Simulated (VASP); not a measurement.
# InCl (space group Cmcm): computed properties

The numbers are results of r2SCAN meta-GGA, VASP's PBE PAW potentials (set 64) (plane waves; VASP), not measurements.

| Quantity | Value |
|---|---|
| space group | Cmcm (63) |
| cell | a = 4.3220 Å, b = 12.1883 Å, c = 4.4290 Å, α = β = γ = 90.00° |
| volume per atom | 29.16 Å³/atom |
| band gap (over mesh and band path) | 1.33 eV |
| smallest direct gap (over mesh and band path) | 1.57 eV |
| density | 4.28 g/cm³ |

```yaml
crystal:
  lattice:
    - [2.16102, -6.09413, 0.00000]
    - [2.16102, 6.09413, 0.00000]
    - [0.00000, 0.00000, 4.42903]
  atoms:
    - { symbol: In, position: [0.39035, 0.60965, 0.75000] }
    - { symbol: In, position: [0.60965, 0.39035, 0.25000] }
    - { symbol: Cl, position: [0.84114, 0.15886, 0.25000] }
    - { symbol: Cl, position: [0.15886, 0.84114, 0.75000] }
```

Unless said otherwise, spin-orbit coupling is left out, though it shifts the bands of the heavy elements here.

The structure comes from a computed database's InCl entry (Cmcm); how it stands against other phases isn't given here. It was relaxed first. Symmetry was kept, so distortions that lower it aren't found.
